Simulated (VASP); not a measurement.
Consider the following.

```
CELL_PARAMETERS angstrom
      4.45429     0.00000     0.00000
     -2.22714     3.85753     0.00000
      0.00000     0.00000     5.94149
ATOMIC_POSITIONS crystal
  Te 0.26820 0.00000 0.33333
  Te 0.00000 0.26820 0.66667
  Te 0.73180 0.73180 0.00000
```

These are SCAN meta-GGA, VASP's PBE PAW potentials (set 64) (plane waves; VASP) values and carry that method's errors. Run with 400 eV cut-off, 7×7×4 Γ-centred mesh, tetrahedra with Blöchl corrections, potentials Te.

The same job also computes the bands along high-symmetry lines (nine segments of 6 k-points each), which adds to its time.

Task: The job: Te (space group P3_121), 3 atoms, SCAN, static run, 400 eV, 7×7×4 Γ-centred mesh. Roughly how much core time does it take on a busy server core?

Result: About 6 core-minutes (one run on a shared machine, a rough figure). It had 28 irreducible k-points on the mesh, besides those on the band path, 13 bands, up to 1872 plane waves and 24 electronic steps.

The structure comes from a measured Te entry (P3_121) of the Crystallography Open Database, whose conditions weren't checked. It was relaxed first.
